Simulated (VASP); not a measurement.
# Be2Fe (Fm-3m) in VASP: notebook

Be2Fe is run at these levels: PBE; tasks: single point.

All numbers are computed with VASP 6.6.1; they aren't measurements. Logs are shortened: lines on timing, memory, paths and dates and some standing lists are left out, and cuts for length are marked.

## 1. The cell of the first run

The structure is cubic, space group Fm-3m (No. 225). Conventional cell: a = 4.548 Å, b = 4.548 Å, c = 4.548 Å, α = 90.00°, β = 90.00°, γ = 90.00°. Within 2.6 Å of Be (site symmetry -43m) lie 4 Fe at 1.97 Å and 6 Be at 2.27 Å. Within 2.6 Å of Fe (site symmetry m-3m) lie 8 Be at 1.97 Å.

The cell was generated, and may not be a known phase.

## 2. Single point, PBE, collinear spin, ferromagnetic start

Input file INCAR:

```
ALGO     = Normal         # electronic algorithm
EDIFF    = 1E-6           # SCF threshold, eV
ENCUT    = 600            # plane-wave cutoff, eV
GGA      = PE             # functional
GGA_COMPAT= False        
ISIF     = 2              # what is computed and relaxed
ISMEAR   = 0              # smearing method
ISPIN    = 2              # spin polarisation
LASPH    = True           # aspherical terms in the spheres
LCHARG   = False          # write CHGCAR
LMAXMIX  = 4              # l up to which the mixer works
LORBIT   = 11             # projections on sites
LREAL    = False          # projectors in reciprocal space
LWAVE    = False          # write WAVECAR
MAGMOM   = 0 0 4          # initial moments
NBANDS   = 17             # bands
NELM     = 200            # most SCF steps
PREC     = Accurate       # precision mode
SIGMA    = 0.1            # smearing width, eV
```

Input file KPOINTS:

```
k-points
0
Gamma
  6 6 6
```

Input file POSCAR:

```
Be2Fe
1.0
    0.0000000000      2.2740431600      2.2740431600
    2.2740431600      0.0000000000      2.2740431600
    2.2740431600      2.2740431600      0.0000000000
Be Fe
2 1
Direct
    0.2500000000      0.2500000000      0.2500000000
    0.7500000000      0.7500000000      0.7500000000
    0.0000000000      0.0000000000      0.0000000000
```

Potentials or basis: VASP PAW PBE potentials, release 64 (Be, Fe).

The run is started by

```sh
$ cat potpaw_PBE.64/Be/POTCAR potpaw_PBE.64/Fe/POTCAR > POTCAR
$ mpirun -np 1 vasp_std > vasp.out
```

OUTCAR:

```text
EDIFF = 1E-6
   ENCUT = 600
   GGA = PE
   ISIF = 2
   ISMEAR = 0
   ISPIN = 2
   LASPH = True
   LORBIT = 11
   LREAL = False
   NELM = 200
   PREC = Accurate

 ion  position               nearest neighbor table
   1  0.250  0.250  0.250-   3 1.97   3 1.97   3 1.97   3 1.97   2 2.27   2 2.27   2 2.27   2 2.27
                             2 2.27   2 2.27
   2  0.750  0.750  0.750-   3 1.97   3 1.97   3 1.97   3 1.97   1 2.27   1 2.27   1 2.27   1 2.27
                             1 2.27   1 2.27
   3  0.000  0.000  0.000-   1 1.97   2 1.97   2 1.97   2 1.97   2 1.97   1 1.97   1 1.97   1 1.97

  LATTYP: Found a face centered cubic cell.
 ALAT       =     4.5480863200

  Lattice vectors:

 A1 = (   0.0000000000,   2.2740431600,   2.2740431600)
 A2 = (   2.2740431600,   0.0000000000,   2.2740431600)
 A3 = (   2.2740431600,   2.2740431600,   0.0000000000)

Analysis of symmetry for initial positions (statically):
=====================================================================
 Subroutine PRICEL returns:
 Original cell was already a primitive cell.

 Routine SETGRP: Setting up the symmetry group for a
 face centered cubic supercell.

 Subroutine GETGRP returns: Found 48 space group operations
 (whereof 48 operations were pure point group operations)
 out of a pool of 48 trial point group operations.

The static configuration has the point symmetry O_h .

Analysis of symmetry for dynamics (positions and initial velocities):
=====================================================================
 Subroutine PRICEL returns:
 Original cell was already a primitive cell.

 Routine SETGRP: Setting up the symmetry group for a
 face centered cubic supercell.

 Subroutine GETGRP returns: Found 48 space group operations
 (whereof 48 operations were pure point group operations)
 out of a pool of 48 trial point group operations.

The dynamic configuration has the point symmetry O_h .

Analysis of structural, dynamic, and magnetic symmetry:
=====================================================================
 Subroutine PRICEL returns:
 Original cell was already a primitive cell.

 Routine SETGRP: Setting up the symmetry group for a
 face centered cubic supercell.

 Subroutine GETGRP returns: Found 48 space group operations
 (whereof 48 operations were pure point group operations)
 out of a pool of 48 trial point group operations.

The overall configuration has the point symmetry O_h .

 Subroutine INISYM returns: Found 48 space group operations
 (whereof 48 operations are pure point group operations),
 and found     1 'primitive' translations

----------------------------------------------------------------------------------------

                                     Primitive cell

  volume of cell :      23.5194

  direct lattice vectors                    reciprocal lattice vectors
     0.000000000  2.274043160  2.274043160    -0.219872696  0.219872696  0.219872696
     2.274043160  0.000000000  2.274043160     0.219872696 -0.219872696  0.219872696
     2.274043160  2.274043160  0.000000000     0.219872696  0.219872696 -0.219872696

  length of vectors
     3.215982678  3.215982678  3.215982678     0.380830680  0.380830680  0.380830680

  position of ions in fractional coordinates (direct lattice)
     0.250000000  0.250000000  0.250000000
     0.750000000  0.750000000  0.750000000
     0.000000000  0.000000000  0.000000000

  ion indices of the primitive-cell ions
   primitive index   ion index
                 1           1
                 2           2
                 3           3

----------------------------------------------------------------------------------------

 KPOINTS: k-points

Automatic generation of k-mesh.
 Grid dimensions read from file:
 generate k-points for:    6    6    6

 Generating k-lattice:

  Cartesian coordinates                     Fractional coordinates (reciprocal lattice)
    -0.036645449  0.036645449  0.036645449     0.166666667  0.000000000  0.000000000
     0.036645449 -0.036645449  0.036645449     0.000000000  0.166666667  0.000000000
     0.036645449  0.036645449 -0.036645449     0.000000000  0.000000000  0.166666667

  Length of vectors
     0.063471780  0.063471780  0.063471780

  Shift w.r.t. Gamma in fractional coordinates (k-lattice)
     0.000000000  0.000000000  0.000000000

 Subroutine IBZKPT returns following result:
 ===========================================

 Found     16 irreducible k-points:

 Following reciprocal coordinates:
            Coordinates               Weight
  0.000000  0.000000  0.000000      1.000000
  0.166667  0.000000  0.000000      8.000000
  0.333333  0.000000  0.000000      8.000000
  0.500000  0.000000  0.000000      4.000000
  0.166667  0.166667  0.000000      6.000000
  0.333333  0.166667  0.000000     24.000000
[... 8 lines left out ...]
 -0.333333  0.333333  0.166667     24.000000
 -0.333333  0.500000  0.166667     12.000000
   k-points           NKPTS =     16   k-points in BZ     NKDIM =     16   number of bands    NBANDS=     17
   number of dos      NEDOS =    301   number of ions     NIONS =      3
   total plane-waves  NPLWV =  21952
   dimension x,y,z NGX =    28 NGY =   28 NGZ =   28
   dimension x,y,z NGXF=    56 NGYF=   56 NGZF=   56
   ions per type =               2   1
   NGX,Y,Z   is equivalent  to a cutoff of  14.47, 14.47, 14.47 a.u.
   NGXF,Y,Z  is equivalent  to a cutoff of  28.95, 28.95, 28.95 a.u.
 SYSTEM =  unknown system
   PREC   = accura    normal or accurate (medium, high low for compatibility)
   ISTART =      0    job   : 0-new  1-cont  2-samecut
   ICHARG =      2    charge: 1-file 2-atom 10-const
   ISPIN  =      2    spin polarized calculation?
   LNONCOLLINEAR =      F non collinear calculations
   LSORBIT =      F    spin-orbit coupling
   LASPH  =      T    aspherical Exc in radial PAW
   ENCUT  =  600.0 eV  44.10 Ry    6.64 a.u.   6.42  6.42  6.42*2*pi/ulx,y,z
   NELM   =    200;   NELMIN=  2; NELMDL= -5     # of ELM steps
   EDIFF  = 0.1E-05   stopping-criterion for ELM
   LREAL  =      F    real-space projection
   EDIFFG = 0.1E-04   stopping-criterion for IOM
   NSW    =      0    number of steps for IOM
   IBRION =     -1    ionic relax: 0-MD 1-quasi-New 2-CG
   NFREE  =      0    steps in history (QN), initial steepest desc. (CG)
   ISIF   =      2    stress and relaxation
   ISYM   =      2    0-nonsym 1-usesym 2-fastsym
   POTIM  = 0.5000    time-step for ionic-motion
   TEBEG  =    0.0;   TEEND  =   0.0 temperature during run
   PSTRESS=    0.0 pullay stress
   NELECT =      12.0000    total number of electrons
   NUPDOWN=      -1.0000    fix difference up-down
   EMIN   =  10.00;   EMAX   =-10.00  energy-range for DOS
   EFERMI =   0.00;   METHOD = LEGACY
   ISMEAR =     0;   SIGMA  =   0.10  broadening in eV -4-tet -1-fermi 0-gaus
   EFERMI_NEDOS =   21; number of points for ismear=-14 and -15
   IALGO  =     38    algorithm
   IMIX   =      4    mixing-type and parameters
     AMIX     =   0.40;   BMIX     =  1.00
     AMIX_MAG =   1.60;   BMIX_MAG =  1.00
  volume/ion in A,a.u.               =       7.84        52.91
  Fermi-wavevector in a.u.,A,eV,Ry     =   1.308157  2.472058 23.283307  1.711275
  Thomas-Fermi vector in A             =   2.438843
   LORBIT       =     11    0 simple, 1 ext, 2 COOP (PROOUT), +10 PAW based schemes
   GGA     = PE    functional components
   LHFCALC =     F    Hartree Fock is set to
   AEXX    =    0.0000 exact exchange contribution
   IVDW    =     0    specifies the selected vdW correction
   LEPSILON=     F    determine dielectric tensor
   LRPA    =     F    only Hartree local field effects (RPA)
 spin polarized calculation
 Gauss-broadening in eV      SIGMA  =   0.10
  energy-cutoff  :      600.00
  volume of cell :       23.52
 maximum number of plane-waves:       797
 NGX is ok and might be reduce to    28
   NGX = 13   NGY = 13   NGZ = 13

 number of electron      11.9999999 magnetization       0.9476020

 Free energy of the ion-electron system (eV)
  ---------------------------------------------------
  ext. energy  EPLUGINS =         0.00000000
  ---------------------------------------------------
  free energy    TOTEN  =       -12.50314955 eV

  energy without entropy =      -12.48279836  energy(sigma->0) =      -12.49297395

 E-fermi :   6.8303     XC(G=0): -12.1304

 val. band max:        6.8289171608   @ k =   0.5000   0.1667   0.0000
 cond. band min:       6.8385222393   @ k =   0.5000   0.0000   0.0000
 fundamental gap:      0.0096050785
 Fermi energy:         6.8302943723

 spin component 1

 k-point     1 :       0.0000    0.0000    0.0000
  band No.  band energies     occupation
      1      -2.9110      1.00000
      2       3.2101      1.00000
      3       3.2101      1.00000
      4       3.2101      1.00000
      5       5.5759      1.00000
      6       5.5759      1.00000
[... 9 lines left out ...]
     16      22.2915      0.00000
     17      25.4335      0.00000

 k-point     2 :       0.1667    0.0000    0.0000
  band No.  band energies     occupation
      1      -2.3990      1.00000
      2       3.1284      1.00000
      3       3.4274      1.00000
      4       3.4274      1.00000
      5       5.4744      1.00000
      6       5.4744      1.00000
[... 9 lines left out ...]
     16      22.7172      0.00000
     17      28.0061      0.00000
[... 248 lines left out ...]
      6       6.1914      1.00000
[... 9 lines left out ...]
     16      30.1665      0.00000
     17      32.2511      0.00000

 k-point    16 :      -0.3333    0.5000    0.1667
  band No.  band energies     occupation
      1       1.4529      1.00000
      2       3.4107      1.00000
      3       3.7377      1.00000
      4       4.1120      1.00000
      5       5.6907      1.00000
      6       6.2769      1.00000
[... 9 lines left out ...]
     16      31.9502      0.00000
     17      33.1377      0.00000
 Fermi energy:         6.8302943723

 spin component 2

 k-point     1 :       0.0000    0.0000    0.0000
  band No.  band energies     occupation
      1      -2.8321      1.00000
      2       3.7539      1.00000
      3       3.7539      1.00000
      4       3.7539      1.00000
      5       6.4664      1.00000
      6       6.4664      1.00000
[... 9 lines left out ...]
     16      22.2799      0.00000
     17      25.4600      0.00000

 k-point     2 :       0.1667    0.0000    0.0000
  band No.  band energies     occupation
      1      -2.3202      1.00000
      2       3.6300      1.00000
      3       3.9846      1.00000
      4       3.9846      1.00000
      5       6.3389      1.00000
      6       6.3389      1.00000
[... 9 lines left out ...]
     16      22.7195      0.00000
     17      28.0496      0.00000
[... 261 lines left out ...]
 k-point    16 :      -0.3333    0.5000    0.1667
  band No.  band energies     occupation
      1       1.6933      1.00000
      2       3.8717      1.00000
      3       3.9933      1.00000
      4       4.3966      1.00000
      5       6.5113      1.00000
      6       6.8534      0.37175
[... 9 lines left out ...]
     16      31.9348      0.00000
     17      33.2101      0.00000

------------------------ aborting loop because EDIFF is reached ----------------------------------------

  FORCE on cell =-STRESS in cart. coord.  units (eV):
  Direction    XX          YY          ZZ          XY          YZ          ZX
  --------------------------------------------------------------------------------------
  -------------------------------------------------------------------------------------
  Total        9.4258093      9.4258093      9.4258093     -0.0000000      0.0000000      0.0000000
  in kB      642.1006721    642.1006721    642.1006721     -0.0000000      0.0000000      0.0000000
  external PRESSURE =     642.1006721 kB  Pullay stress =       0.0000000 kB

 VOLUME and BASIS-vectors are now :
 -----------------------------------------------------------------------------
  energy-cutoff  :      600.00
  volume of cell :       23.52
      direct lattice vectors                 reciprocal lattice vectors
     0.000000000  2.274043160  2.274043160    -0.219872696  0.219872696  0.219872696
     2.274043160  0.000000000  2.274043160     0.219872696 -0.219872696  0.219872696
     2.274043160  2.274043160  0.000000000     0.219872696  0.219872696 -0.219872696

 POSITION                                       TOTAL-FORCE (eV/Angst)
 -----------------------------------------------------------------------------------
      1.13702      1.13702      1.13702        -0.000000     -0.000000     -0.000000
      3.41106      3.41106      3.41106         0.000000      0.000000      0.000000
      0.00000      0.00000      0.00000         0.000000     -0.000000     -0.000000
 -----------------------------------------------------------------------------------
    total drift:                               -0.000000     -0.000000      0.000000

  FREE ENERGIE OF THE ION-ELECTRON SYSTEM (eV)
  ---------------------------------------------------
  free  energy   TOTEN  =       -12.5031495492 eV

  energy  without entropy=      -12.4827983561  energy(sigma->0) =      -12.49297395

 total charge

# of ion       s       p       d       tot
------------------------------------------
    1        0.590   0.888   0.000   1.479
    2        0.590   0.888   0.000   1.479
    3        0.638   0.623   6.858   8.119
--------------------------------------------------
tot          1.819   2.400   6.858  11.076

 magnetization (x)

# of ion       s       p       d       tot
------------------------------------------
    1       -0.010  -0.001   0.000  -0.011
    2       -0.010  -0.001   0.000  -0.011
    3        0.044   0.008   0.916   0.969
--------------------------------------------------
tot          0.025   0.005   0.916   0.947
```

Run time: 28 s. Hardware: 1 thread of Intel Xeon (Emerald Rapids), shared host; peak memory 0.18 GiB.

Results:

```yaml
Free_energy: -12.5031 eV
Pressure: 64.2 GPa
Net_moment: 0.95 μB per cell
Site_moments: Be -0.01; Fe +0.97 μB
Valence_electrons_inside_the_program's_atomic_spheres: Be 1.48; Fe 8.12
```

Caveat: the k points lie up to 0.40 Å⁻¹ apart.

## 3. Single point, PBE, collinear spin, ferromagnetic start

Input file INCAR:

```
ALGO = Normal
EDIFF = 1E-6
ENCUT = 600
GGA = PE
GGA_COMPAT = False
ISIF = 2
ISMEAR = 0
ISPIN = 2
LASPH = True
LCHARG = True
LELF = True
LMAXMIX = 4
LORBIT = 11
LREAL = False
LVHAR = True
LWAVE = False
MAGMOM = 0 0 0 0 1.88 1.88
NBANDS = 25
NELM = 200
PREC = Accurate
SIGMA = 0.2
```

Input file KPOINTS:

```
k-points
0
Gamma
  8 8 8
```

Input file POSCAR:

```
Be2Fe
1.0
   -2.5508489700      0.0000000000     -2.5508489700
   -2.5508489700     -2.5508489700      0.0000000000
   -5.1016979399      2.5508489700      2.5508489700
Be Fe
4 2
Direct
    0.6250000000      0.6250000000      0.1250000000
    0.1250000000      0.1250000000      0.6250000000
    0.8750000000      0.8750000000      0.3750000000
    0.3750000000      0.3750000000      0.8750000000
    1.0000000000      1.0000000000      0.0000000000
    0.5000000000      0.5000000000      0.5000000000
```

Potentials or basis: VASP PAW PBE potentials, release 64 (Be, Fe).

The run is started by

```sh
$ cat potpaw_PBE.64/Be/POTCAR potpaw_PBE.64/Fe/POTCAR > POTCAR
$ mpirun -np 1 vasp_std > vasp.out
```

Run time: 6.9 min. Hardware: 1 thread of Intel Xeon (Emerald Rapids), shared host; peak memory 0.36 GiB.

Results (log left out):

```yaml
Free_energy: -27.9870 eV
Pressure: -0.1 GPa
Net_moment: 3.10 μB per cell
Site_moments: Be -0.08; Fe +1.76 μB
Valence_electrons_inside_the_program's_atomic_spheres: Be 1.07; Fe 7.38
```

Levels at points of the mesh, in eV from the Fermi level:
Spin up:
```csv
k point,band 10,band 11,band 12,band 13,band 14,band 15,band 16,band 17
"(0.00, 0.00, 0.00)",-1.79,-1.51,-1.51,-1.10,3.64,3.64,6.53,6.53
"(0.50, 0.00, 0.00)",-1.51,-1.51,-1.51,-1.07,-1.07,1.35,1.35,1.62
"(0.50, 0.50, 0.00)",-1.51,-1.51,-1.49,-1.10,-0.73,-0.03,-0.03,3.64
"(0.00, 0.00, 0.50)",-1.81,-1.81,-1.81,1.73,1.73,4.87,4.87,4.87
```
Spin down:
```csv
k point,band 6,band 7,band 8,band 9,band 10,band 11,band 12,band 13,band 14,band 15
"(0.00, 0.00, 0.00)",-2.05,-1.51,-1.51,0.08,0.19,0.19,0.31,0.31,3.60,3.60
"(0.50, 0.00, 0.00)",-1.88,-1.16,-1.16,-0.66,-0.66,0.12,0.12,0.26,0.26,2.00
"(0.50, 0.50, 0.00)",-1.51,-1.51,-0.18,-0.18,-0.12,-0.12,0.08,0.31,0.31,0.60
"(0.00, 0.00, 0.50)",-1.73,-1.73,-1.73,0.07,0.07,0.07,0.07,2.34,2.34,5.11
```
